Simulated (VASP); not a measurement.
## CoSn: convergence with the SCF threshold and speed settings

How sensitive are energy and pressure of CoSn to the SCF threshold and speed settings? The series runs use PBEsol. The SCF threshold tried: EDIFF = 0.01; EDIFF = 0.001; EDIFF = 1E-04; EDIFF = 1E-05; EDIFF = 1E-06; EDIFF = 1E-08. The speed settings tried: KPAR = 1, NCORE = 1; KPAR = 1, NCORE = 2; KPAR = 1, NCORE = 8; KPAR = 2, NCORE = 1; KPAR = 2, NCORE = 4; KPAR = 8, NCORE = 1; LREAL = Auto; NSIM = 1; NSIM = 8; ALGO = Fast; ISYM = 0; PREC = Normal; LPLANE = .FALSE.. The start is a computed cell from the Materials Project.

Main program and level: VASP 6.6.1; PBEsol, spin-polarised from a ferromagnetic start; plane waves and PAW (Co, Sn_d).

### 1. The starting structure

Symmetry: P6/mmm, No. 191, hexagonal system. The conventional cell has a = 5.246 Å, b = 5.246 Å, c = 4.188 Å, α = 90.00°, β = 90.00°, γ = 120.00°. Co has 6 Sn at 2.58 to 2.62 Å and 4 Co at 2.62 Å nearest. Sn has 6 Co at 2.58 Å nearest. Nearest to Sn lie 6 Co at 2.62 Å. Farther neighbours are not listed.

Structure file:

```
Co Sn
1.0
     5.24604    0.00000    0.00000
    -2.62302    4.54320    0.00000
     0.00000    0.00000    4.18759
Co Sn
3 3
Direct
  0.00000 0.50000 0.00000
  0.50000 0.50000 0.00000
  0.50000 0.00000 0.00000
  0.66667 0.33333 0.50000
  0.33333 0.66667 0.50000
  0.00000 0.00000 0.00000
```

### 2. SCF threshold: EDIFF = 0.01

EDIFF stops the electronic loop; forces need it tighter than energies do. PBEsol restores the gradient expansion of exchange and is tuned for the cells of solids.

Input file INCAR:

```
SYSTEM = CoSn
PREC = Accurate
ENCUT = 400
EDIFF = 0.01
NELM = 100
ISMEAR = -1
SIGMA = 0.05
LREAL = .FALSE.
ALGO = Normal
GGA = PS
NBANDS = 49
ISPIN = 2
MAGMOM = 2 2 2 0 0 0
LASPH = .TRUE.
LMAXMIX = 4
LORBIT = 11
LWAVE = .FALSE.
LCHARG = .FALSE.
KPAR = 8
ISIF = 2
```

Input file POSCAR:

```
CoSn
1.0
    5.2460399276      0.0000000000      0.0000000000
   -2.6230199638      4.5432038466      0.0000000000
    0.0000000000      0.0000000000      4.1875903000
Co Sn
3 3
Direct
    0.0000000000      0.5000000000      0.0000000000
    0.5000000000      0.5000000000      0.0000000000
    0.5000000000      0.0000000000      0.0000000000
    0.6666666700      0.3333333300      0.5000000000
    0.3333333300      0.6666666700      0.5000000000
    0.0000000000      0.0000000000      0.0000000000
```

Input file KPOINTS:

```
Automatic mesh
0
Gamma
5 5 6
0 0 0
```

The projector-augmented-wave data sets are Co and Sn_d (PBE family, release 64).

On the command line:

```bash
> mpirun -np 8 vasp_std
```

What it wrote:

```text
[banner, memory and clock lines left out]
running    8 mpi-ranks, on    1 nodes
 distrk:  each k-point on    1 cores,    8 groups
 distr:  one band on    1 cores,    1 groups

 POSCAR found type information on POSCAR CoSn
 POSCAR found :  2 types and       6 ions
|                                                                             |
|           W    W    AA    RRRRR   N    N  II  N    N   GGGG   !!!           |
|           W    W   A  A   R    R  NN   N  II  NN   N  G    G  !!!           |
|           W    W  A    A  R    R  N N  N  II  N N  N  G       !!!           |
|           W WW W  AAAAAA  RRRRR   N  N N  II  N  N N  G  GGG   !            |
|           WW  WW  A    A  R   R   N   NN  II  N   NN  G    G                |
|           W    W  A    A  R    R  N    N  II  N    N   GGGG   !!!           |
|                                                                             |
|     For optimal performance we recommend to set                             |
|       NCORE = 2 up to number-of-cores-per-socket                            |
|     NCORE specifies how many cores store one orbital (NPAR=cpu/NCORE).      |
|     This setting can greatly improve the performance of VASP for DFT.       |
|     The default, NCORE=1 might be grossly inefficient on modern             |
|     multi-core architectures or massively parallel machines. Do your        |
|     Unfortunately you need to use the default for GW and RPA                |
|     calculations (for HF NCORE is supported but not extensively tested      |
|     yet).                                                                   |
|                                                                             |

|                                                                             |
|               ----> ADVICE to this user running VASP <----                  |
|                                                                             |
|     You enforced a specific xc type in the INCAR file but a different       |
|     [... a line on the potential file left out ...]
|     I HOPE YOU KNOW WHAT YOU ARE DOING!                                     |
|                                                                             |

 LDA part: xc-table for (Slater+PW92), standard interpolation
 POSCAR, INCAR and KPOINTS ok, starting setup
 FFT: planning ... GRIDC
 FFT: planning ... GRID_SOFT
 FFT: planning ... GRID
 WAVECAR not read
 entering main loop
       N       E                     dE             d eps       ncg     rms          rms(c)
DAV:   1     0.639584192600E+03    0.63958E+03   -0.25771E+04  4072   0.192E+03
DAV:   2     0.629073384364E+02   -0.57668E+03   -0.55077E+03  3921   0.500E+02
DAV:   3    -0.343503787654E+02   -0.97258E+02   -0.94314E+02  4113   0.188E+02
DAV:   4    -0.391322961249E+02   -0.47819E+01   -0.47619E+01  4499   0.486E+01
DAV:   5    -0.392732286817E+02   -0.14093E+00   -0.14091E+00  5534   0.736E+00    0.182E+01
DAV:   6    -0.440277322297E+02   -0.47545E+01   -0.32027E+01  4601   0.580E+01    0.229E+01
DAV:   7    -0.370063115743E+02    0.70214E+01   -0.19390E+01  4634   0.443E+01    0.583E+00
DAV:   8    -0.369648042679E+02    0.41507E-01   -0.16344E+00  4798   0.856E+00    0.245E+00
DAV:   9    -0.369468994949E+02    0.17905E-01   -0.26498E-01  4577   0.461E+00    0.121E+00
DAV:  10    -0.369456981737E+02    0.12013E-02   -0.19927E-02  3238   0.123E+00
   1 F= -.36945698E+02 E0= -.36925248E+02  d E =-.409001E-01  mag=     0.0044
```

Run time: 13 s. Hardware: 8 MPI ranks of AMD EPYC 9R45, shared host; peak memory 2.1 GiB; 96 s of CPU time.

Lines that name or quote the potential files are left out of all logs, and their timing lines are given in words.

Parts of OUTCAR (step 2):

```text
ion  position               nearest neighbor table
   1  0.000  0.500  0.000-   4 2.58   5 2.58   4 2.58   5 2.58   2 2.62   2 2.62   6 2.62   6 2.62
                             3 2.62   3 2.62
   2  0.500  0.500  0.000-   4 2.58   5 2.58   4 2.58   5 2.58   1 2.62   1 2.62   6 2.62   3 2.62
                             3 2.62   6 2.62
   3  0.500  0.000  0.000-   4 2.58   5 2.58   4 2.58   5 2.58   6 2.62   6 2.62   1 2.62   2 2.62
                             2 2.62   1 2.62
   4  0.667  0.333  0.500-   1 2.58   1 2.58   3 2.58   3 2.58   2 2.58   2 2.58   5 3.03   5 3.03
                             5 3.03   6 3.68   6 3.68   6 3.68   6 3.68   6 3.68   6 3.68
   5  0.333  0.667  0.500-   1 2.58   1 2.58   3 2.58   3 2.58   2 2.58   2 2.58   4 3.03   4 3.03
                             4 3.03   6 3.68   6 3.68   6 3.68   6 3.68   6 3.68   6 3.68
   6  0.000  0.000  0.000-   3 2.62   3 2.62   1 2.62   1 2.62   2 2.62   2 2.62   5 3.68   4 3.68
                             5 3.68   4 3.68   4 3.68   5 3.68   5 3.68   4 3.68   5 3.68   5 3.68

  LATTYP: Found a hexagonal cell.
 ALAT       =     5.2460399276
 C/A-ratio  =     0.7982383584

 Subroutine GETGRP returns: Found 24 space group operations
 (whereof 24 operations were pure point group operations)

The static configuration has the point symmetry D_6h.

 Found     20 irreducible k-points:

   k-points           NKPTS =     20   k-points in BZ     NKDIM =     20   number of bands    NBANDS=     49

   dimension x,y,z NGX =    36 NGY =   36 NGZ =   28
   dimension x,y,z NGXF=    72 NGYF=   72 NGZF=   56

   ENCUT  =  400.0 eV  29.40 Ry    5.42 a.u.   8.55  8.55  6.83*2*pi/ulx,y,z

   NELECT =      69.0000    total number of electrons

 k-points in reciprocal lattice and weights: Automatic mesh
   0.00000000  0.00000000  0.00000000       0.007
   0.20000000  0.00000000  0.00000000       0.040
   0.40000000  0.00000000  0.00000000       0.040
   0.20000000  0.20000000  0.00000000       0.040
   0.40000000  0.20000000  0.00000000       0.040
   0.00000000  0.00000000  0.16666667       0.013
   0.20000000  0.00000000  0.16666667       0.080
   0.40000000  0.00000000  0.16666667       0.080
   0.20000000  0.20000000  0.16666667       0.080
[...]
0.20000000  0.20000000  0.50000000       0.040
   0.40000000  0.20000000  0.50000000       0.040

 average (electrostatic) potential at core
       1 -77.7466       2 -77.7466       3 -77.7466       4 -96.5364       5 -96.5364
       6 -96.6637

 E-fermi :   9.9605

 spin component 1
 k-point     1 :       0.0000    0.0000    0.0000
  band No.  band energies     occupation
    ...
     30       9.5190      0.99985
     31       9.5191      0.99985
     32       9.5198      0.99985
     33       9.5728      0.99957
     34       9.5728      0.99957
     35      10.4717      0.00004
     36      10.6131      0.00000
     37      11.3759      0.00000
     38      11.3760      0.00000
     39      12.9475      0.00000
    ...

 k-point     2 :       0.2000    0.0000    0.0000
  band No.  band energies     occupation
    ...
     30       9.4095      0.99998
     31       9.4924      0.99991
     32       9.5624      0.99965
     33       9.6279      0.99871
     34       9.8445      0.91040
     35      10.5085      0.00002
     36      11.0446      0.00000
     37      11.5924      0.00000
     38      11.9631      0.00000
     39      13.2786      0.00000
    ...

 k-point     3 :       0.4000    0.0000    0.0000
  band No.  band energies     occupation
    ...
     29       8.7132      1.00000
     30       9.1236      1.00000
     31       9.3465      1.00000
     32       9.5595      0.99967
     33       9.5713      0.99958
     34      10.6597      0.00000
     35      10.6760      0.00000
     36      11.5298      0.00000
     37      12.2673      0.00000
     38      12.7100      0.00000
    ...

 k-point     4 :       0.2000    0.2000    0.0000
  band No.  band energies     occupation
    ...
     29       8.6411      1.00000
     30       9.2638      1.00000
     31       9.3321      1.00000
     32       9.4779      0.99994
     33       9.6950      0.99508
     34      10.4347      0.00008
     35      10.6307      0.00000
     36      11.0513      0.00000
     37      12.5083      0.00000
     38      13.0834      0.00000
    ...

 k-point     5 :       0.4000    0.2000    0.0000
  band No.  band energies     occupation
    ...
     29       8.8731      1.00000
     30       9.0400      1.00000
     31       9.0991      1.00000
     32       9.4389      0.99997
     33       9.7248      0.99110
     34      10.8121      0.00000
     35      11.3449      0.00000
     36      11.3463      0.00000
     37      11.9516      0.00000
     38      12.0003      0.00000
    ...

 k-point     6 :       0.0000    0.0000    0.1667
  band No.  band energies     occupation
    ...
     30       9.5056      0.99989
     31       9.5211      0.99985
     32       9.5211      0.99985
     33       9.5491      0.99973
     34       9.5491      0.99973
     35      10.4718      0.00004
     36      10.5787      0.00000
     37      10.9987      0.00000
     38      10.9988      0.00000
     39      12.8118      0.00000
    ...

  Total        2.1244278      2.1244278      2.8727265      0.0000000      0.0000000      0.0000000
  in kB       34.1031549     34.1031549     46.1154942      0.0000000      0.0000000      0.0000000
  external PRESSURE =      38.1072680 kB  Pullay stress =       0.0000000 kB

  energy-cutoff  :      400.00
  volume of cell :       99.81
      direct lattice vectors                 reciprocal lattice vectors
     5.246039928  0.000000000  0.000000000     0.190619975  0.110054494  0.000000000
    -2.623019964  4.543203847  0.000000000     0.000000000  0.220108988  0.000000000
     0.000000000  0.000000000  4.187590300     0.000000000  0.000000000  0.238800821

 POSITION                                       TOTAL-FORCE (eV/Angst)
 -----------------------------------------------------------------------------------
     -1.31151      2.27160      0.00000         0.000000      0.000000      0.000000
      1.31151      2.27160      0.00000         0.000000      0.000000      0.000000
      2.62302      0.00000      0.00000         0.000000      0.000000      0.000000
      2.62302      1.51440      2.09380         0.000000      0.000000     -0.000000
     -0.00000      3.02880      2.09380        -0.000000     -0.000000      0.000000
      0.00000      0.00000      0.00000         0.000000      0.000000      0.000000
 -----------------------------------------------------------------------------------
    total drift:                                0.000000      0.000000      0.000000

  FREE ENERGIE OF THE ION-ELECTRON SYSTEM (eV)
  ---------------------------------------------------
  free  energy   TOTEN  =       -36.9456981737 eV

  energy  without entropy=      -36.9047980694  energy(sigma->0) =      -36.92524812

 total charge
# of ion       s       p       d       tot
------------------------------------------
    1        0.406   0.476   7.476   8.358
    2        0.406   0.476   7.476   8.358
    3        0.406   0.476   7.476   8.358
    4        1.128   1.274  10.076  12.477
    5        1.128   1.274  10.076  12.477
    6        1.158   1.122  10.045  12.325
--------------------------------------------------
tot          4.632   5.098  52.624  62.355

 magnetization (x)
# of ion       s       p       d       tot
------------------------------------------
    1       -0.000  -0.000  -0.004  -0.004
    2       -0.000  -0.000  -0.004  -0.004
    3       -0.000  -0.000  -0.004  -0.004
    4        0.000   0.001   0.000   0.001
    5        0.000   0.001   0.000   0.001
    6        0.000   0.000  -0.000   0.000
--------------------------------------------------
tot          0.000   0.002  -0.013  -0.011

[... 6 further parts left out ...]
```

The moments of the start collapse, so the state is non-magnetic; other starts or orders were not tried. The k-mesh is coarse for a metal. The PAW data sets were made with PBE, which is usual practice but a small mismatch for other functionals.

This step gave:

* SCF cycles: 10
* electrons: 69
* bands: 49
* irreducible k-points: 20
* symmetry operations: 24
* free energy (TOTEN): -36.95 eV
* energy at zero smearing: -36.93 eV
* Fermi energy: 9.960 eV
* pressure: 3.811 GPa
* moment of the cell, from the last line of the log: 0 μB
* metallic: yes

Spin moment in the PAW sphere by atom:

| atom | spin moment in the PAW sphere (μB) |
| --- | --- |
| Co1 | -0.0040 |
| Co2 | -0.0040 |
| Co3 | -0.0040 |
| Sn4 | 0.0010 |
| Sn5 | 0.0010 |
| Sn6 | 0.0000 |

The series starts at -6.1542 eV an atom and 3.81 GPa, after 10 cycles in 13 s.

### 3. SCF threshold: EDIFF = 0.001

Changes to INCAR since step 2:

```diff
@@ -3,3 +3,3 @@
 ENCUT = 400
-EDIFF = 0.01
+EDIFF = 0.001
 NELM = 100
```

POSCAR is that of step 2.

KPOINTS is that of step 2.

On the command line:

```bash
> mpirun -np 8 vasp_std
```

What it wrote:

```text
[banner, memory and clock lines left out]
running    8 mpi-ranks, on    1 nodes
[...]
[... a notice as in an earlier step ...]

 [... a notice as in an earlier step ...]

 LDA part: xc-table for (Slater+PW92), standard interpolation
 POSCAR, INCAR and KPOINTS ok, starting setup
[...]
entering main loop
       N       E                     dE             d eps       ncg     rms          rms(c)
[... 5 cycles as in an earlier step ...]
DAV:   6    -0.440277583954E+02   -0.47545E+01   -0.32027E+01  4625   0.580E+01    0.229E+01
DAV:   7    -0.370063242358E+02    0.70214E+01   -0.19390E+01  4634   0.443E+01    0.583E+00
DAV:   8    -0.369648076860E+02    0.41517E-01   -0.16345E+00  4798   0.856E+00    0.245E+00
DAV:   9    -0.369469001466E+02    0.17908E-01   -0.26496E-01  4577   0.461E+00    0.121E+00
DAV:  10    -0.369458976498E+02    0.10025E-02   -0.21916E-02  4962   0.123E+00    0.405E-01
DAV:  11    -0.369446852373E+02    0.12124E-02   -0.32999E-03  4046   0.508E-01    0.164E-01
DAV:  12    -0.369445493779E+02    0.13586E-03   -0.54675E-04  2223   0.195E-01
   1 F= -.36944549E+02 E0= -.36923590E+02  d E =-.419178E-01  mag=    -0.0034
```

Elapsed: 15 s, on 8 MPI ranks; peak memory 2.2 GiB.

OUTCAR, selected parts (step 3):

```text
  Total       -1.6214350     -1.6214350     -1.2704797      0.0000000     -0.0000000      0.0000000
  in kB      -26.0286783    -26.0286783    -20.3948398      0.0000000     -0.0000000      0.0000000
  external PRESSURE =     -24.1507321 kB  Pullay stress =       0.0000000 kB

 POSITION                                       TOTAL-FORCE (eV/Angst)
 -----------------------------------------------------------------------------------
     -1.31151      2.27160      0.00000         0.000000      0.000000     -0.000000
      1.31151      2.27160      0.00000         0.000000      0.000000     -0.000000
      2.62302      0.00000      0.00000         0.000000      0.000000     -0.000000
      2.62302      1.51440      2.09380        -0.000000     -0.000000      0.000000
     -0.00000      3.02880      2.09380         0.000000      0.000000     -0.000000
      0.00000      0.00000      0.00000         0.000000      0.000000     -0.000000
 -----------------------------------------------------------------------------------
    total drift:                                0.000000      0.000000      0.000000

  FREE ENERGIE OF THE ION-ELECTRON SYSTEM (eV)
  ---------------------------------------------------
  free  energy   TOTEN  =       -36.9445493779 eV

  energy  without entropy=      -36.9026315644  energy(sigma->0) =      -36.92359047

 magnetization (x)
# of ion       s       p       d       tot
------------------------------------------
    1       -0.000  -0.000  -0.001  -0.001
    2       -0.000  -0.000  -0.001  -0.001
    3       -0.000  -0.000  -0.001  -0.001
    4       -0.000  -0.000  -0.000  -0.000
    5       -0.000  -0.000  -0.000  -0.000
    6        0.000   0.001   0.000   0.001
--------------------------------------------------
tot         -0.000   0.000  -0.004  -0.004

[... 2 parts as in an earlier step ...]

[... 1 further part left out ...]
[key lines of the parts left out:]
E-fermi :   9.9704
```

Against the run before the energy moves by +0.28 meV an atom and the pressure by -6.23 GPa, after 12 cycles in 15 s.

### 4. SCF threshold: EDIFF = 1E-04

Changes to INCAR since step 3:

```diff
@@ -3,3 +3,3 @@
 ENCUT = 400
-EDIFF = 0.001
+EDIFF = 1E-04
 NELM = 100
```

POSCAR is that of step 3.

KPOINTS is that of step 3.

On the command line:

```bash
> mpirun -np 8 vasp_std
```

What it wrote:

```text
[... set-up lines as in an earlier step ...]
 entering main loop
       N       E                     dE             d eps       ncg     rms          rms(c)
[... 9 cycles as in an earlier step ...]
DAV:  10    -0.369458976987E+02    0.10024E-02   -0.21916E-02  4970   0.123E+00    0.405E-01
DAV:  11    -0.369446943321E+02    0.12034E-02   -0.33905E-03  4616   0.508E-01    0.163E-01
DAV:  12    -0.369445598613E+02    0.13447E-03   -0.53458E-04  4359   0.184E-01    0.673E-02
DAV:  13    -0.369445653277E+02   -0.54663E-05   -0.50327E-05  2535   0.633E-02
   1 F= -.36944565E+02 E0= -.36923667E+02  d E =-.417969E-01  mag=    -0.0013
```

The job ended after 16 s (8 MPI ranks; peak memory 2.2 GiB).

From OUTCAR (step 4):

```text
  Total       -1.4815200     -1.4815200     -1.1316548      0.0000000      0.0000000      0.0000000
  in kB      -23.7826428    -23.7826428    -18.1663024      0.0000000      0.0000000      0.0000000
  external PRESSURE =     -21.9105293 kB  Pullay stress =       0.0000000 kB

 POSITION                                       TOTAL-FORCE (eV/Angst)
 -----------------------------------------------------------------------------------
     -1.31151      2.27160      0.00000        -0.000000      0.000000      0.000000
      1.31151      2.27160      0.00000        -0.000000      0.000000      0.000000
      2.62302      0.00000      0.00000        -0.000000      0.000000      0.000000
      2.62302      1.51440      2.09380        -0.000000      0.000000     -0.000000
     -0.00000      3.02880      2.09380         0.000000      0.000000      0.000000
      0.00000      0.00000      0.00000        -0.000000      0.000000      0.000000
 -----------------------------------------------------------------------------------
    total drift:                                0.000000      0.000000      0.000000

  FREE ENERGIE OF THE ION-ELECTRON SYSTEM (eV)
  ---------------------------------------------------
  free  energy   TOTEN  =       -36.9445653277 eV

  energy  without entropy=      -36.9027683947  energy(sigma->0) =      -36.92366686

 magnetization (x)
# of ion       s       p       d       tot
------------------------------------------
    1       -0.000  -0.000  -0.001  -0.001
    2       -0.000  -0.000  -0.001  -0.001
    3       -0.000  -0.000  -0.001  -0.001
    4       -0.000   0.000  -0.000  -0.000
    5       -0.000   0.000  -0.000  -0.000
    6        0.000   0.000   0.000   0.000
--------------------------------------------------
tot         -0.000   0.000  -0.003  -0.003

[... 2 parts as in an earlier step ...]

[... 1 further part left out ...]
[key lines of the parts left out:]
E-fermi :   9.9704
```

Against the run before the energy moves by -0.01 meV an atom and the pressure by +0.22 GPa, after 13 cycles in 16 s.

(Part 1 of 4 ends here.)

[Lines on the potential files, build, host, timing and source positions are cut from VASP's logs without a mark.]

[Logs are printed without paths, hosts, clocks, repeated set-up lines and the standing remarks that a program may print on its own settings, such as how far it seeks lower states.]

[Hosts, paths, dates, database ids (printed as entryN), source tags and the programs' standing remarks are cut or masked in the printed files.]

[A measured line is paired with the nearest computed mode of its activity, which favours agreement.]

[In band tables of VASP the shares of atoms and orbitals are scaled to a sum of 1 inside the atoms' spheres.]
